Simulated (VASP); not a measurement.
Input:

```yaml
crystal:
  lattice:
    - [2.61436, 0.00000, 0.00000]
    - [-1.30718, 2.26410, 0.00000]
    - [0.00000, 0.00000, 4.87316]
  atoms:
    - { symbol: Zn, position: [0.31796, 0.65109, 0.25134] }
    - { symbol: Zn, position: [0.68204, 0.34890, 0.74866] }
```

The numbers are results of PBE GGA, VASP's PBE PAW potentials (set 64) (plane waves; VASP), not measurements. Numerical set-up: 300 eV cut-off, 10×10×5 Γ-centred mesh, Gaussian smearing of 0.10 eV, potentials Zn.

At this cut-off the stress carries a Pulay error, which pulls relaxed volumes low.

### Question
Give the force on each atom (eV/Å).

### Answer

```tsv
atom	Fx	Fy	Fz
Zn1	0.029	0.047	-0.034
Zn2	-0.029	-0.047	0.034
```

### Question
Give the stress tensor in GPa (positive for a compressed cell).

### Answer

```
 4.82  -0.02  -0.02
-0.02   4.97  -0.02
-0.02  -0.02   3.85
```
The pressure is its mean diagonal, 4.55 GPa.

The structure comes from a computed database's Zn entry; how it stands against other phases isn't given here. The cell was not relaxed at this level, atoms are displaced from their ideal sites.
